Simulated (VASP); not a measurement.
Level of theory: PBE GGA, VASP's PBE PAW potentials (set 64) (plane waves; VASP).

VASP input:

INCAR:
```
SYSTEM = FeSi
PREC = Accurate; ENCUT = 300; LREAL = .FALSE.
LASPH = .TRUE.
EDIFF = 1E-6; NELM = 100; ALGO = Normal
LMAXMIX = 4
ISMEAR = -1; SIGMA = 0.1
GGA = PE
ISIF = 2
LWAVE = .FALSE.; LCHARG = .FALSE.
```

KPOINTS:
```
Automatic mesh
0
Gamma
3 3 3
0 0 0
```

### POSCAR
```
FeSi
1.0
  4.2991980000   0.0000000000   0.0000000000
  0.0000000000   4.2991980000   0.0000000000
  0.0000000000   0.0000000000   4.2991980000
Fe Si
4 4
Cart
  3.7105948018   2.7382021982   1.5609958018
  2.7382021982   1.5609958018   3.7105948018
  1.5609958018   3.7105948018   2.7382021982
  0.5886031982   0.5886031982   0.5886031982
  0.6822827226   1.4673162774   2.8318817226
  1.4673162774   2.8318817226   0.6822827226
  2.8318817226   0.6822827226   1.4673162774
  3.6169152774   3.6169152774   3.6169152774
```

POTCAR, in this order: Fe Si (PBE.64 set). Program: vasp_std.

The resulting files:

OUTCAR:
```
 ion  position               nearest neighbor table
   1  0.863  0.637  0.363-   5 2.20   6 2.24   7 2.24   8 2.24   7 2.41   8 2.41   6 2.41   2 2.64
                             2 2.64   3 2.64   4 2.64   3 2.64   4 2.64
   2  0.637  0.363  0.863-   6 2.20   5 2.24   7 2.24   8 2.24   5 2.41   7 2.41   8 2.41   1 2.64
                             1 2.64   3 2.64   3 2.64   4 2.64   4 2.64
   3  0.363  0.863  0.637-   7 2.20   8 2.24   5 2.24   6 2.24   6 2.41   5 2.41   8 2.41   1 2.64
                             4 2.64   2 2.64   2 2.64   1 2.64   4 2.64
   4  0.137  0.137  0.137-   8 2.20   7 2.24   5 2.24   6 2.24   6 2.41   5 2.41   7 2.41   2 2.64
                             3 2.64   1 2.64   3 2.64   1 2.64   2 2.64
   5  0.159  0.341  0.659-   1 2.20   2 2.24   3 2.24   4 2.24   3 2.41   4 2.41   2 2.41   8 2.66
                             6 2.66   6 2.66   8 2.66   7 2.66   7 2.66
   6  0.341  0.659  0.159-   2 2.20   1 2.24   3 2.24   4 2.24   1 2.41   3 2.41   4 2.41   8 2.66
                             5 2.66   5 2.66   7 2.66   7 2.66   8 2.66
   7  0.659  0.159  0.341-   3 2.20   4 2.24   1 2.24   2 2.24   2 2.41   1 2.41   4 2.41   8 2.66
                             8 2.66   5 2.66   6 2.66   6 2.66   5 2.66
   8  0.841  0.841  0.841-   4 2.20   3 2.24   1 2.24   2 2.24   2 2.41   1 2.41   3 2.41   5 2.66
                             6 2.66   7 2.66   7 2.66   5 2.66   6 2.66
  LATTYP: Found a simple cubic cell.
 ALAT       =     4.2991980000
 Subroutine PRICEL returns:
 Original cell was already a primitive cell.
 Subroutine GETGRP returns: Found 12 space group operations
The static configuration has the point symmetry C_3 .
 The point group associated with its full space group is T   .
The dynamic configuration has the point symmetry C_3 .
 Subroutine INISYM returns: Found 12 space group operations
 Subroutine IBZKPT returns following result:
 Found      4 irreducible k-points:

 Following reciprocal coordinates:
            Coordinates               Weight
  0.000000  0.000000  0.000000      1.000000
  0.333333  0.000000  0.000000      6.000000
  0.333333  0.333333  0.000000     12.000000
  0.333333  0.333333  0.333333      8.000000
   k-points           NKPTS =      4   k-points in BZ     NKDIM =      4   number of bands    NBANDS=     29
   number of dos      NEDOS =    301   number of ions     NIONS =      8
   total plane-waves  NPLWV =  13824
   dimension x,y,z NGX =    24 NGY =   24 NGZ =   24
   dimension x,y,z NGXF=    48 NGYF=   48 NGZF=   48
...
```

File OSZICAR:
```
       N       E                     dE             d eps       ncg     rms          rms(c)
DAV:   1     0.280155917254E+03    0.28016E+03   -0.13825E+04   232   0.121E+03
DAV:   2    -0.357239026361E+02   -0.31588E+03   -0.30481E+03   232   0.357E+02
DAV:   3    -0.645957167944E+02   -0.28872E+02   -0.26491E+02   315   0.115E+02
DAV:   4    -0.656417688553E+02   -0.10461E+01   -0.10337E+01   299   0.277E+01
DAV:   5    -0.656716834723E+02   -0.29915E-01   -0.29892E-01   315   0.357E+00    0.356E+01
DAV:   6    -0.674475518166E+02   -0.17759E+01   -0.19322E+02   343   0.150E+02    0.246E+01
DAV:   7    -0.584808023571E+02    0.89667E+01   -0.72782E+01   348   0.103E+02    0.100E+01
DAV:   8    -0.581995549639E+02    0.28125E+00   -0.29093E+00   297   0.148E+01    0.253E+00
DAV:   9    -0.581445300907E+02    0.55025E-01   -0.30826E-01   363   0.523E+00    0.865E-01
DAV:  10    -0.581388846026E+02    0.56455E-02   -0.96266E-03   262   0.104E+00    0.333E-01
DAV:  11    -0.581380825498E+02    0.80205E-03   -0.60827E-03   363   0.867E-01    0.113E-01
DAV:  12    -0.581380502180E+02    0.32332E-04   -0.17953E-04   350   0.131E-01    0.319E-02
DAV:  13    -0.581380472376E+02    0.29805E-05   -0.31314E-05   368   0.511E-02    0.934E-03
DAV:  14    -0.581380465130E+02    0.72459E-06   -0.12124E-06   161   0.129E-02
   1 F= -.58138047E+02 E0= -.58054335E+02  d E =-.167423E+00
```

File OUTCAR:
```
------------------------ aborting loop because EDIFF is reached ----------------------------------------
  FORCE on cell =-STRESS in cart. coord.  units (eV):
  Direction    XX          YY          ZZ          XY          YZ          ZX
  --------------------------------------------------------------------------------------
  Total       14.6187360     14.6187360     14.6187360      0.0000000      0.0000000      0.0000000
  in kB      294.7528849    294.7528849    294.7528849      0.0000000      0.0000000      0.0000000
  external PRESSURE =     294.7528849 kB  Pullay stress =       0.0000000 kB
  volume of cell :       79.46
      direct lattice vectors                 reciprocal lattice vectors
     4.299198000  0.000000000  0.000000000     0.232601522  0.000000000  0.000000000
     0.000000000  4.299198000  0.000000000     0.000000000  0.232601522  0.000000000
     0.000000000  0.000000000  4.299198000     0.000000000  0.000000000  0.232601522
 POSITION                                       TOTAL-FORCE (eV/Angst)
 -----------------------------------------------------------------------------------
      3.71059      2.73820      1.56100        -0.263674      0.263674     -0.263674
      2.73820      1.56100      3.71059         0.263674     -0.263674     -0.263674
      1.56100      3.71059      2.73820        -0.263674     -0.263674      0.263674
      0.58860      0.58860      0.58860         0.263674      0.263674      0.263674
      0.68228      1.46732      2.83188        -0.120620      0.120620     -0.120620
      1.46732      2.83188      0.68228         0.120620     -0.120620     -0.120620
      2.83188      0.68228      1.46732        -0.120620     -0.120620      0.120620
      3.61692      3.61692      3.61692         0.120620      0.120620      0.120620
 -----------------------------------------------------------------------------------
    total drift:                               -0.000002     -0.000000     -0.000000
  FREE ENERGIE OF THE ION-ELECTRON SYSTEM (eV)
  ---------------------------------------------------
  free  energy   TOTEN  =       -58.1380465130 eV

  energy  without entropy=      -57.9706237136  energy(sigma->0) =      -58.05433511
```
(Selected blocks of OUTCAR.)

File OUTCAR:
```
 val. band max:       11.1014712194   @ k =   0.3333   0.0000   0.0000

 cond. band min:      11.3922158081   @ k =   0.3333   0.3333   0.0000


 Fermi energy:        11.2126598658

 k-point     1 :       0.0000    0.0000    0.0000
  band No.  band energies     occupation
      1      -2.9663      2.00000
      2       2.7342      2.00000
      3       2.7342      2.00000
      4       2.7342      2.00000
      5       5.6258      2.00000
      6       5.6258      2.00000
      7       5.6258      2.00000
      8       7.2516      2.00000
      9       7.2516      2.00000
     10       7.2516      2.00000
     11       7.7576      2.00000
     12       7.9952      2.00000
     13       7.9952      2.00000
     14       8.3314      2.00000
     15       8.3314      2.00000
     16       8.3314      2.00000
     17       8.9656      2.00000
     18       8.9656      2.00000
     19       8.9656      2.00000
     20      10.7859      1.97236
     21      10.7859      1.97236
     22      10.7859      1.97236
     23      11.0410      1.69548
     24      11.0410      1.69548
     25      11.9050      0.00197
     26      11.9050      0.00197
     27      11.9050      0.00197
     28      14.6622      0.00000
     29      14.6622      0.00000

 k-point     2 :       0.3333    0.0000    0.0000
  band No.  band energies     occupation
      1      -2.0888      2.00000
      2       0.2563      2.00000
      3       3.2043      2.00000
      4       4.0833      2.00000
      5       4.6134      2.00000
      6       5.8128      2.00000
      7       5.9787      2.00000
      8       6.3181      2.00000
      9       7.1432      2.00000
     10       7.3139      2.00000
     11       8.1116      2.00000
     12       8.1599      2.00000
     13       8.3459      2.00000
     14       8.3673      2.00000
     15       8.4649      2.00000
     16       8.6177      2.00000
     17       8.7519      2.00000
     18       9.1315      2.00000
     19       9.3589      2.00000
...
```

At this cut-off the stress carries a Pulay error, which pulls relaxed volumes low.

The structure is a computed database's FeSi entry (P2_13) with the cell scaled down on purpose, so the large pressure and the levels are those of compressed FeSi, not of FeSi at its normal volume. How the phase stands against others isn't given here. The cell was not relaxed at this level. The k-mesh is coarse (spacing up to 0.49 per Å, 2π included), so the numbers may not be converged in it. The run is one of a series of settings (KPOINTS 3×3×3 Γ-centred mesh against the base run), some of them coarse on purpose. The run is not spin-polarised, so no magnetic state was tried.
